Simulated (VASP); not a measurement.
# Barium: structure and properties in VASP

Wanted: the relaxed cell of Barium and its properties. The steps: full relaxation (rev-vdW-DF2), second relaxation, single point with fields (rev-vdW-DF2), bands along the symmetry lines (rev-vdW-DF2), total and projected DOS (rev-vdW-DF2) and independent-particle dielectric function (rev-vdW-DF2). Left out of this account: 1 further run (phonons: it ended without a result to show). The start is a cell from a database of measured crystal structures.

Main program and level: VASP 6.6.1; rev-vdW-DF2; plane waves and PAW (Ba_sv).

**1. Set-up**

Before any relaxation, the start is as follows. Symmetry: Im-3m, No. 229, cubic system. The conventional cell has a = 5.025 Å, b = 5.025 Å, c = 5.025 Å, α = 90.00°, β = 90.00°, γ = 90.00°. Nearest to Ba lie 8 Ba at 4.35 Å.

Coordinates:

```cif
data_structure
_symmetry_space_group_name_H-M 'P 1'
_symmetry_Int_Tables_number 1
_cell_length_a 4.3518
_cell_length_b 4.3518
_cell_length_c 4.3518
_cell_angle_alpha 109.471
_cell_angle_beta 109.471
_cell_angle_gamma 109.471
_cell_volume 63.44
loop_
_atom_site_label
_atom_site_type_symbol
_atom_site_fract_x
_atom_site_fract_y
_atom_site_fract_z
_atom_site_occupancy
Ba1 Ba 0.00000 0.00000 0.00000 1
```

**2. Full relaxation (rev-vdW-DF2)**

Properties are meant for the cell that this level of theory prefers, so cell and atoms are relaxed first (ISIF = 3) until forces and stress are small; EDIFFG sets the threshold. rev-vdW-DF2 revises the exchange of vdW-DF2 for solids. LUSE_VDW switches on a nonlocal correlation term for dispersion.

Input file INCAR:

```
SYSTEM = Ba
PREC = Accurate
ENCUT = 400
EDIFF = 1E-06
NELM = 100
ISMEAR = 1
SIGMA = 0.2
LREAL = .FALSE.
ALGO = Normal
GGA = MK
AGGAC = 0
LUSE_VDW = .TRUE.
PARAM1 = 0.1234
PARAM2 = 0.711357
ZAB_VDW = -1.8867
LASPH = .TRUE.
NBANDS = 11
LORBIT = 11
LWAVE = .FALSE.
LCHARG = .FALSE.
KPAR = 2
IBRION = 2
NSW = 60
ISIF = 3
EDIFFG = -0.01
```

Input file POSCAR:

```
Ba
1.0
   -2.5125000000      2.5125000000      2.5125000000
    2.5125000000     -2.5125000000      2.5125000000
    2.5125000000      2.5125000000     -2.5125000000
Ba
1
Direct
    0.0000000000      0.0000000000      0.0000000000
```

Input file KPOINTS:

```
Automatic mesh
0
Gamma
6 6 6
0 0 0
```

Potentials, in the order of the species: Ba_sv (PBE family, release 64).

On the command line:

```sh
mpirun -np 2 vasp_std
```

The log of the run:

```text
[banner, memory and clock lines left out]
running    2 mpi-ranks, on    1 nodes
 distrk:  each k-point on    1 cores,    2 groups
 distr:  one band on    1 cores,    1 groups

 POSCAR found type information on POSCAR Ba
 POSCAR found :  1 types and       1 ions
|                                                                             |
|               ----> ADVICE to this user running VASP <----                  |
|                                                                             |
|     You have switched on vdW-DFT.                                           |
|     This routine was written and supplied by Jiri Klimes. We recommend      |
|     that you carefully read and cite the following publications:            |
|       J. Klimes, D.R. Bowler, A. Michelides                                 |
|          J. Phys.: Cond Matt. 22 022201 (2010)                              |
|       J. Klimes, D.R. Bowler, A. Michelides                                 |
|          Phys. Rev. B. 83, 195131 (2011)                                    |
|     and references therein.                                                 |
|                                                                             |

|                                                                             |
|               ----> ADVICE to this user running VASP <----                  |
|                                                                             |
|     You enforced a specific xc type in the INCAR file but a different       |
|     [... a line on the potential file left out ...]
|     I HOPE YOU KNOW WHAT YOU ARE DOING!                                     |
|                                                                             |

 LDA part: xc-table for (Slater+PW92), standard interpolation
 POSCAR, INCAR and KPOINTS ok, starting setup
 FFT: planning ... GRIDC
 FFT: planning ... GRID_SOFT
 FFT: planning ... GRID
 WAVECAR not read
 entering main loop
       N       E                     dE             d eps       ncg     rms          rms(c)
DAV:   1     0.481447238460E+02    0.48145E+02   -0.37451E+03   352   0.607E+02
DAV:   2     0.201697711626E+01   -0.46128E+02   -0.45052E+02   443   0.130E+02
DAV:   3     0.899071514419E-01   -0.19271E+01   -0.19162E+01   422   0.267E+01
DAV:   4     0.220638109281E-01   -0.67843E-01   -0.67733E-01   466   0.515E+00
DAV:   5     0.197855962368E-01   -0.22782E-02   -0.22778E-02   463   0.694E-01    0.165E+00
DAV:   6     0.181877567912E-01   -0.15978E-02   -0.32688E-03   431   0.524E-01    0.992E-01
DAV:   7     0.149290912990E-01   -0.32587E-02   -0.90171E-03   388   0.930E-01    0.560E-02
DAV:   8     0.145531328400E-01   -0.37596E-03   -0.61796E-04   441   0.188E-01    0.361E-02
DAV:   9     0.145501725143E-01   -0.29603E-05   -0.14706E-05   428   0.272E-02    0.657E-03
DAV:  10     0.145492018520E-01   -0.97066E-06   -0.78475E-06   428   0.168E-02
   1 F= 0.14549202E-01 E0= 0.16022580E-01  d E =0.145492E-01
 curvature:   0.00 expect dE= 0.000E+00 dE for cont linesearch  0.000E+00
 trial: gam= 0.00000 g(F)=  0.792E-63 g(S)=  0.531E-02 ort = 0.000E+00 (trialstep = 0.100E+01)
 search vector abs. value=  0.531E-02
 bond charge predicted
       N       E                     dE             d eps       ncg     rms          rms(c)
DAV:   1    -0.344224164645E-01   -0.48973E-01   -0.12933E+00   391   0.786E+00    0.932E-01
DAV:   2     0.366726450466E-03    0.34789E-01   -0.69429E-02   379   0.209E+00    0.447E-01
DAV:   3     0.112124953644E-01    0.10846E-01   -0.57391E-02   497   0.141E+00    0.134E-01
DAV:   4     0.109880126793E-01   -0.22448E-03   -0.87310E-04   376   0.206E-01    0.861E-02
DAV:   5     0.105620884983E-01   -0.42592E-03   -0.25515E-04   501   0.878E-02    0.207E-02
DAV:   6     0.105509694004E-01   -0.11119E-04   -0.13267E-05   484   0.250E-02    0.551E-03
DAV:   7     0.105513623462E-01    0.39295E-06   -0.24182E-06   352   0.143E-02
   2 F= 0.10551362E-01 E0= 0.12486109E-01  d E =-.399784E-02
 trial-energy change:   -0.003998  1 .order   -0.003961   -0.005308   -0.002615
 step:   1.8443(harm=  1.9711)  dis= 0.00000  next Energy=     0.009426 (dE=-0.512E-02)
 bond charge predicted
       N       E                     dE             d eps       ncg     rms          rms(c)
DAV:   1    -0.232806843848E-01   -0.33832E-01   -0.93552E-01   391   0.669E+00    0.795E-01
DAV:   2     0.193142409603E-02    0.25212E-01   -0.50557E-02   379   0.178E+00    0.381E-01
DAV:   3     0.977722910318E-02    0.78458E-02   -0.41458E-02   500   0.120E+00    0.115E-01
DAV:   4     0.961557010055E-02   -0.16166E-03   -0.62095E-04   376   0.175E-01    0.742E-02
DAV:   5     0.930471992456E-02   -0.31085E-03   -0.18303E-04   498   0.747E-02    0.183E-02
DAV:   6     0.929564001081E-02   -0.90799E-05   -0.98397E-06   475   0.216E-02    0.495E-03
DAV:   7     0.929605615306E-02    0.41614E-06   -0.17660E-06   308   0.125E-02
   3 F= 0.92960562E-02 E0= 0.11584365E-01  d E =-.525315E-02
 curvature:  -0.97 expect dE=-0.133E-04 dE for cont linesearch -0.133E-04
 trial: gam=-0.04823 g(F)=  0.235E-63 g(S)=  0.137E-04 ort = 0.270E-03 (trialstep = 0.117E+01)
 search vector abs. value=  0.355E-07
 reached required accuracy - stopping structural energy minimisation
```

The job ended after 63 s (2 MPI ranks of Intel Xeon Platinum 8375C at 2.90GHz (Ice Lake), shared host; peak memory 0.61 GiB).

The logs omit lines about the potential files and the build; timing stands in the text.

OUTCAR, selected parts (step 2):

```text
ion  position               nearest neighbor table
   1  0.000  0.000  0.000-

  LATTYP: Found a body centered cubic cell.
 ALAT       =     5.0250000000

 Subroutine GETGRP returns: Found 48 space group operations
 (whereof 48 operations were pure point group operations)

The static configuration has the point symmetry O_h .

 Found     16 irreducible k-points:

   k-points           NKPTS =     16   k-points in BZ     NKDIM =     16   number of bands    NBANDS=     11

   dimension x,y,z NGX =    28 NGY =   28 NGZ =   28
   dimension x,y,z NGXF=    56 NGYF=   56 NGZF=   56

   ENCUT  =  400.0 eV  29.40 Ry    5.42 a.u.   7.10  7.10  7.10*2*pi/ulx,y,z

   NELECT =      10.0000    total number of electrons

 k-points in reciprocal lattice and weights: Automatic mesh
   0.00000000  0.00000000  0.00000000       0.005
   0.16666667  0.00000000  0.00000000       0.056
   0.33333333  0.00000000  0.00000000       0.056
   0.50000000  0.00000000  0.00000000       0.028
   0.16666667  0.16666667  0.00000000       0.111
   0.33333333  0.16666667  0.00000000       0.222
   0.33333333  0.33333333  0.00000000       0.037
   0.16666667  0.16666667  0.16666667       0.037
   0.33333333  0.16666667  0.16666667       0.056
[...]
0.50000000  0.50000000  0.33333333       0.056
   0.50000000  0.50000000  0.50000000       0.005

 average (electrostatic) potential at core
       1 -39.0822

 E-fermi :   1.7522

 k-point     1 :       0.0000    0.0000    0.0000
  band No.  band energies     occupation
      1     -27.1001      2.00000
      2     -12.0008      2.00000
      3     -12.0008      2.00000
      4     -12.0008      2.00000
      5      -1.0510      2.00000
      6       3.5937     -0.00000
      7       3.5937     -0.00000
      8       3.5937     -0.00000
      9       5.0378     -0.00000
     10       5.0378     -0.00000
    ...

 k-point     2 :       0.1667    0.0000    0.0000
  band No.  band energies     occupation
      1     -27.0870      2.00000
      2     -12.1426      2.00000
      3     -12.0442      2.00000
      4     -12.0018      2.00000
      5      -0.5292      2.00000
      6       3.2100     -0.00000
      7       3.2766     -0.00000
      8       4.1456     -0.00000
      9       4.6908     -0.00000
     10       5.0312     -0.00000
    ...

 k-point     3 :       0.3333    0.0000    0.0000
  band No.  band energies     occupation
      1     -27.0607      2.00000
      2     -12.4080      2.00000
      3     -12.1290      2.00000
      4     -12.0041      2.00000
      5       0.4986      2.00000
      6       2.6355     -0.00000
      7       2.7525     -0.00000
      8       4.9909     -0.00000
      9       5.2675     -0.00000
     10       5.6723     -0.00000
    ...

Total vdW correction in eV:      1.4460633

  Total       -0.0097299     -0.0097299     -0.0097299     -0.0000000     -0.0000000     -0.0000000
  in kB       -0.2587208     -0.2587208     -0.2587208     -0.0000000     -0.0000000     -0.0000000
  external PRESSURE =      -0.2587208 kB  Pullay stress =       0.0000000 kB

  energy-cutoff  :      400.00
  volume of cell :       60.25
      direct lattice vectors                 reciprocal lattice vectors
    -2.469690970  2.469690970  2.469690970     0.000000000  0.202454480  0.202454480
     2.469690970 -2.469690970  2.469690970     0.202454480  0.000000000  0.202454480
     2.469690970  2.469690970 -2.469690970     0.202454480  0.202454480  0.000000000

 POSITION                                       TOTAL-FORCE (eV/Angst)
 -----------------------------------------------------------------------------------
      0.00000      0.00000      0.00000         0.000000      0.000000     -0.000000
 -----------------------------------------------------------------------------------
    total drift:                                0.000000     -0.000000      0.000000

  FREE ENERGIE OF THE ION-ELECTRON SYSTEM (eV)
  ---------------------------------------------------
  free  energy   TOTEN  =         0.0092960562 eV

  energy  without entropy=        0.0161609824  energy(sigma->0) =        0.01158436

Total vdW correction in eV:      1.4460547

 reached required accuracy - stopping structural energy minimisation

 total charge
# of ion       s       p       d       tot
------------------------------------------
    1        2.072   5.535   0.291   7.898

[... 3 further parts left out ...]
```

The k-mesh is coarse for a metal. Harder data sets than Ba_sv exist (the GW ones), and pressures, volumes and forces can shift noticeably with them. The PAW data sets were made with PBE, which is usual practice but a small mismatch for other functionals. The run keeps the 48 symmetry operations of its start, so it cannot find a distortion of lower symmetry.

Step by step:

| step | energy less that of the first step (eV) | largest force (eV/Å) | pressure (GPa) | volume (Å³) |
| --- | --- | --- | --- | --- |
| 1 | 0.0000 | 0.0000 | -0.48 | 63.44 |
| 2 | -0.0040 | 0.0000 | -0.24 | 61.70 |
| 3 | -0.0053 | 0.0000 | -0.03 | 60.25 |

| conventional cell, symmetrised | before | after | change |
| --- | --- | --- | --- |
| a (Å) | 5.025 | 4.939 | -1.7 % |
| b (Å) | 5.025 | 4.939 | -1.7 % |
| c (Å) | 5.025 | 4.939 | -1.7 % |
| volume (Å³/atom) | 63.44 | 60.25 | -5.0 % |

Final coordinates:

```xyz
1
Lattice="-2.4697 2.4697 2.4697 2.4697 -2.4697 2.4697 2.4697 2.4697 -2.4697" Properties=species:S:1:pos:R:3 pbc="T T T"
Ba    0.0000    0.0000    0.0000
```

Numbers from this step:

* electrons: 10
* bands: 11
* irreducible k-points: 16
* symmetry operations: 48
* free energy (TOTEN): 0.009296 eV
* energy at zero smearing: 0.01158 eV
* Fermi energy: 1.752 eV
* pressure: -0.02587 GPa
* metallic: yes
* SCF cycles over all ionic steps: 24

It ends with forces that vanish by symmetry and a pressure of -0.03 GPa. The volume lies -5.0 % from that of the database's start, which holds the thermal and zero-point expansion of its experiment.

**3. Second relaxation**

The basis stayed that of the start cell while the cell moved. A rerun from the cell reached resets it; the error of the finite cutoff stays.

INCAR is that of step 2.

Input file POSCAR:

```
Ba
1.0
   -2.4696909695      2.4696909695      2.4696909695
    2.4696909695     -2.4696909695      2.4696909695
    2.4696909695      2.4696909695     -2.4696909695
Ba
1
Direct
    0.0000000000      0.0000000000      0.0000000000
```

KPOINTS is that of step 2.

On the command line:

```sh
mpirun -np 2 vasp_std
```

The log of the run:

```text
[banner, memory and clock lines left out]
running    2 mpi-ranks, on    1 nodes
 distrk:  each k-point on    1 cores,    2 groups
 distr:  one band on    1 cores,    1 groups

 POSCAR found type information on POSCAR Ba
 POSCAR found :  1 types and       1 ions
 [... a notice as in an earlier step ...]

 [... a notice as in an earlier step ...]

 LDA part: xc-table for (Slater+PW92), standard interpolation
 POSCAR, INCAR and KPOINTS ok, starting setup
 FFT: planning ... GRIDC
 FFT: planning ... GRID_SOFT
 FFT: planning ... GRID
 WAVECAR not read
 entering main loop
       N       E                     dE             d eps       ncg     rms          rms(c)
DAV:   1     0.452799407177E+02    0.45280E+02   -0.37184E+03   352   0.612E+02
DAV:   2     0.190374623277E+01   -0.43376E+02   -0.42070E+02   415   0.124E+02
DAV:   3     0.591546214814E-01   -0.18446E+01   -0.18351E+01   448   0.261E+01
DAV:   4     0.146240190977E-01   -0.44531E-01   -0.44436E-01   439   0.359E+00
DAV:   5     0.131619121056E-01   -0.14621E-02   -0.14620E-02   483   0.502E-01    0.175E+00
DAV:   6     0.124533843417E-01   -0.70853E-03   -0.31517E-03   415   0.531E-01    0.105E+00
DAV:   7     0.981603900755E-02   -0.26373E-02   -0.89682E-03   400   0.937E-01    0.568E-02
DAV:   8     0.943080781417E-02   -0.38523E-03   -0.59574E-04   447   0.181E-01    0.360E-02
DAV:   9     0.943308853334E-02    0.22807E-05   -0.13477E-05   475   0.284E-02    0.596E-03
DAV:  10     0.943227712764E-02   -0.81141E-06   -0.51652E-06   419   0.157E-02
   1 F= 0.94322771E-02 E0= 0.11719733E-01  d E =0.943228E-02
 curvature:   0.00 expect dE= 0.000E+00 dE for cont linesearch  0.000E+00
 trial: gam= 0.00000 g(F)=  0.117E-63 g(S)=  0.116E-04 ort = 0.000E+00 (trialstep = 0.100E+01)
 search vector abs. value=  0.116E-04
 reached required accuracy - stopping structural energy minimisation
```

Wall time 21 s (2 MPI ranks); peak memory 0.6 GiB.

From OUTCAR (step 3):

```text
  LATTYP: Found a body centered cubic cell.
 ALAT       =     4.9393819390

The static configuration has the point symmetry O_h .

 Found     16 irreducible k-points:

   ENCUT  =  400.0 eV  29.40 Ry    5.42 a.u.   6.98  6.98  6.98*2*pi/ulx,y,z

   NELECT =      10.0000    total number of electrons

 E-fermi :   1.7523

 k-point     1 :       0.0000    0.0000    0.0000
  band No.  band energies     occupation
      1     -27.0999      2.00000
      2     -12.0003      2.00000
      3     -12.0003      2.00000
      4     -12.0003      2.00000
      5      -1.0513      2.00000
      6       3.5938     -0.00000
      7       3.5938     -0.00000
      8       3.5938     -0.00000
      9       5.0381     -0.00000
     10       5.0381     -0.00000
    ...

 k-point     2 :       0.1667    0.0000    0.0000
  band No.  band energies     occupation
      1     -27.0869      2.00000
      2     -12.1422      2.00000
      3     -12.0438      2.00000
      4     -12.0014      2.00000
      5      -0.5295      2.00000
      6       3.2100     -0.00000
      7       3.2766     -0.00000
      8       4.1457     -0.00000
      9       4.6910     -0.00000
     10       5.0314     -0.00000
    ...

Total vdW correction in eV:      1.4460682

  Total       -0.0089561     -0.0089561     -0.0089561      0.0000000     -0.0000000     -0.0000000
  in kB       -0.2381441     -0.2381441     -0.2381441      0.0000000     -0.0000000     -0.0000000
  external PRESSURE =      -0.2381441 kB  Pullay stress =       0.0000000 kB

 POSITION                                       TOTAL-FORCE (eV/Angst)
 -----------------------------------------------------------------------------------
      0.00000      0.00000      0.00000        -0.000000      0.000000      0.000000
 -----------------------------------------------------------------------------------
    total drift:                               -0.000000     -0.000000     -0.000000

  FREE ENERGIE OF THE ION-ELECTRON SYSTEM (eV)
  ---------------------------------------------------
  free  energy   TOTEN  =         0.0094322771 eV

  energy  without entropy=        0.0162946439  energy(sigma->0) =        0.01171973

Total vdW correction in eV:      1.4460793

[... 8 parts as in an earlier step ...]

[... 5 further parts left out ...]
```

CONTCAR:

```
Ba
   1.00000000000000
    -2.4696909695000002    2.4696909695000002    2.4696909695000002
     2.4696909695000002   -2.4696909695000002    2.4696909695000002
     2.4696909695000002    2.4696909695000002   -2.4696909695000002
  Ba
     1
Direct
     0.0000000000000000    0.0000000000000000    0.0000000000000000
```

Little changed from the start: no atom moved by 0.005 Å and no cell edge by 0.1 %.

This step gave:

| Quantity | Value |
| --- | --- |
| free energy (TOTEN) | 0.009432 eV |
| energy at zero smearing | 0.01172 eV |
| pressure | -0.02381 GPa |
| SCF cycles over all ionic steps | 10 |

It ends with forces that vanish by symmetry and a pressure of -0.02 GPa. The volume moved by under 0.01 %: the run met its threshold at the first step.

(Continued in part 2 of 3.)

[Lines on the potential files, build, host, timing and source positions are cut from VASP's logs without a mark.]

[Logs are printed without paths, hosts, clocks, repeated set-up lines and the standing remarks that a program may print on its own settings, such as how far it seeks lower states.]

[Hosts, paths, dates, database ids (printed as entryN), source tags and the programs' standing remarks are cut or masked in the printed files.]

[A measured line is paired with the nearest computed mode of its activity, which favours agreement.]

[In band tables of VASP the shares of atoms and orbitals are scaled to a sum of 1 inside the atoms' spheres.]
